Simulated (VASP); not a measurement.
Given:

```xyz
2
Lattice="0.0000 2.7772 2.7964 2.7786 0.0000 2.7964 2.7786 2.7772 0.0000" Properties=species:S:1:pos:R:3 pbc="T T T"
Ge     0.0000     0.0000     0.0000
Ge     1.4140     1.3886     1.3982
```

Calculation: PBE GGA, VASP's PBE PAW potentials (set 64) (plane waves; VASP). Settings: 400 eV cut-off, 7×7×7 Γ-centred mesh, Gaussian smearing of 0.050 eV, potentials Ge_d.

Problem. Which forces act on the atoms, in eV/Å?

Solution. 
| atom | Fx | Fy | Fz |
|---|---|---|---|
| Ge1 | 0.321 | 0.000 | 0.000 |
| Ge2 | -0.321 | 0.000 | 0.000 |

Problem. Give the stress tensor in GPa (positive for a compressed cell).

Solution. 
```
 7.26   0.00   0.00
 0.00   7.33  -0.99
 0.00  -0.99   6.81
```
The pressure is its mean diagonal, 7.13 GPa.

The compound is Ge in the diamond structure. The cell was not relaxed at this level, atoms are displaced from their ideal sites.
